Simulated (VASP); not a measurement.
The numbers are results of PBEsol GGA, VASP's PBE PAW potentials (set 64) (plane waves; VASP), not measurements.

The input files of a VASP run:

**INCAR**
```
! general
SYSTEM   = PbI2
PREC     = Accurate
ENCUT    = 400
LREAL    = F
LASPH    = T   ! aspherical one-centre terms

! electronic loop
EDIFF    = 1E-8   ! SCF stop (eV)
NELM     = 100   ! most electronic steps
ALGO     = Normal   ! blocked Davidson
LMAXMIX  = 4

! smearing
ISMEAR   = 0   ! Gaussian
SIGMA    = 0.01   ! width (eV)

! functional
GGA      = PS

! ions
IBRION   = 8   ! DFPT with symmetry
NSW      = 1

! output
LWAVE    = F
LCHARG   = F

! other
LEPSILON = T
```

### POSCAR
```
PbI2
1.0
  2.2667491930  -3.9261249263   0.0000000000
  2.2667491930   3.9261249263   0.0000000000
  0.0000000000   0.0000000000   7.0544333876
Pb I
1 2
direct
  0.0000000000   0.0000000000   0.0000000000
  0.3333330000   0.6666670000   0.2648383007
  0.6666670000   0.3333330000   0.7351616993
```

KPOINTS:
```
Automatic mesh
0
Gamma
7 7 4
0 0 0
```

POTCAR, in this order: Pb_d I (PBE.64 set). Program: vasp_std.

The run wrote:

OUTCAR:
```


 HEAD OF MICROSCOPIC STATIC DIELECTRIC TENSOR (INDEPENDENT PARTICLE, excluding Hartree and local field effects)
 ------------------------------------------------------
           7.464651     0.000000     0.000000
           0.000000     7.464652    -0.000000
           0.000000     0.000000     7.116610
 ------------------------------------------------------

 MACROSCOPIC STATIC DIELECTRIC TENSOR (including local field effects in DFT)
 ------------------------------------------------------
           6.866347     0.000000     0.000000
           0.000000     6.866348    -0.000000
           0.000000    -0.000000     5.066927
 ------------------------------------------------------

 PIEZOELECTRIC TENSOR (including local field effects)  for field in x, y, z        (e  Angst)
          XX          YY          ZZ          XY          YZ          ZX
  --------------------------------------------------------------------------------
  x     0.00000     0.00000     0.00000     0.00000     0.00000     0.00000
  y     0.00000     0.00000     0.00000     0.00000     0.00000     0.00000
  z     0.00000     0.00000     0.00000     0.00000     0.00000     0.00000

 PIEZOELECTRIC TENSOR (including local field effects)  for field in x, y, z        (C/m^2)
          XX          YY          ZZ          XY          YZ          ZX
  --------------------------------------------------------------------------------
  x     0.00000     0.00000     0.00000     0.00000     0.00000     0.00000
  y     0.00000     0.00000     0.00000     0.00000     0.00000     0.00000
  z     0.00000     0.00000     0.00000     0.00000     0.00000     0.00000

 BORN EFFECTIVE CHARGES (including local field effects) (in |e|, cummulative output)
 ---------------------------------------------------------------------------------
 ion    1
    1     4.06126     0.00000     0.00000
    2     0.00000     4.06126     0.00000
    3     0.00000    -0.00000     1.78349
 ion    2
    1    -2.03063     0.00000     0.00000
    2     0.00000    -2.03063    -0.00000
    3     0.00000     0.00000    -0.89175
 ion    3
    1    -2.03063     0.00000     0.00000
    2     0.00000    -2.03063    -0.00000
    3     0.00000     0.00000    -0.89175

   1 f  =    3.401115 THz    21.369835 2PiTHz  113.448981 cm-1    14.065875 meV

   2 f  =    2.723836 THz    17.114363 2PiTHz   90.857372 cm-1    11.264873 meV

   3 f  =    2.282739 THz    14.342872 2PiTHz   76.143976 cm-1     9.440646 meV

   4 f  =    2.282739 THz    14.342871 2PiTHz   76.143973 cm-1     9.440645 meV

   5 f  =    1.865331 THz    11.720222 2PiTHz   62.220752 cm-1     7.714387 meV

   6 f  =    1.865331 THz    11.720221 2PiTHz   62.220750 cm-1     7.714386 meV

   7 f/i=    0.003235 THz     0.020323 2PiTHz    0.107893 cm-1     0.013377 meV

   8 f/i=    0.003235 THz     0.020323 2PiTHz    0.107893 cm-1     0.013377 meV

   9 f/i=    0.005680 THz     0.035687 2PiTHz    0.189458 cm-1     0.023490 meV

 MACROSCOPIC STATIC DIELECTRIC TENSOR IONIC CONTRIBUTION
 ------------------------------------------------------
          14.648136    -0.000000    -0.000000
          -0.000000    14.648137    -0.000000
          -0.000000    -0.000000     0.849689
 ------------------------------------------------------

 ELASTIC MODULI CONTR FROM IONIC RELAXATION (kBar)
 Direction    XX          YY          ZZ          XY          YZ          ZX
 --------------------------------------------------------------------------------
 XX        -202.0338    -69.9620   -181.7653      0.0000   -118.1291      0.0000
 YY         -69.9620   -202.0339   -181.7653     -0.0000    118.1291     -0.0000
 ZZ        -181.7653   -181.7653   -242.9349     -0.0000     -0.0000     -0.0000
 XY           0.0000     -0.0000     -0.0000    -66.0359      0.0000   -109.9709
 YZ        -118.1291    118.1291     -0.0000      0.0000   -211.3166      0.0000
 ZX           0.0000     -0.0000     -0.0000   -109.9709      0.0000   -183.1366
 --------------------------------------------------------------------------------

 PIEZOELECTRIC TENSOR IONIC CONTR  for field in x, y, z        (C/m^2)
          XX          YY          ZZ          XY          YZ          ZX
  --------------------------------------------------------------------------------
  x    -0.00000     0.00000    -0.00000     0.00000    -0.00000     0.00000
  y     0.00000    -0.00000    -0.00000     0.00000     0.00000     0.00000
  z     0.00000     0.00000     0.00000     0.00000     0.00000     0.00000
```
(Selected blocks of OUTCAR.)

OUTCAR:
```
 val. band max:        2.5560581224   @ k =   0.0000   0.0000   0.5000

 cond. band min:       4.6949528125   @ k =   0.0000   0.0000   0.5000


 Fermi energy:         2.5999441877

 k-point     1 :       0.0000    0.0000    0.0000
  band No.  band energies     occupation
      1     -13.4947      2.00000
      2     -13.4947      2.00000
      3     -13.4778      2.00000
      4     -13.4702      2.00000
      5     -13.4702      2.00000
      6      -9.7116      2.00000
      7      -8.9759      2.00000
      8      -4.4157      2.00000
      9       1.3887      2.00000
     10       1.5474      2.00000
     11       1.5474      2.00000
     12       1.6490      2.00000
     13       1.6490      2.00000
     14       1.7761      2.00000
     15       4.9525      0.00000
     16       5.8721      0.00000
     17       5.8721      0.00000
     18       8.7882      0.00000

 k-point     2 :       0.1429   -0.0000    0.0000
  band No.  band energies     occupation
      1     -13.5025      2.00000
      2     -13.4920      2.00000
      3     -13.4756      2.00000
      4     -13.4716      2.00000
      5     -13.4690      2.00000
      6      -9.6176      2.00000
      7      -8.9308      2.00000
      8      -4.4678      2.00000
      9       0.4627      2.00000
     10       1.0653      2.00000
     11       1.1824      2.00000
     12       1.8128      2.00000
     13       1.8799      2.00000
     14       2.2738      2.00000
     15       5.3076      0.00000
     16       5.6607      0.00000
     17       6.0013      0.00000
     18       8.9994      0.00000

 k-point     3 :       0.2857   -0.0000    0.0000
  band No.  band energies     occupation
      1     -13.5214      2.00000
      2     -13.4883      2.00000
      3     -13.4769      2.00000
      4     -13.4673      2.00000
      5     -13.4642      2.00000
      6      -9.3715      2.00000
      7      -8.8429      2.00000
      8      -4.6471      2.00000
      9      -0.2024      2.00000
...
```

The dielectric response may not be converged in the k-mesh; for small gaps it tends to come out too large. Tensors are in the Cartesian frame of the cell as typed. Without a dispersion term in the relaxation, distances and binding between the weakly bound layers, chains or molecules are unreliable, and so is what depends on them. Unless said otherwise, spin-orbit coupling is left out, though it shifts the bands of the heavy elements here.

The compound is PbI2 in the 1T layered structure. It was relaxed first.
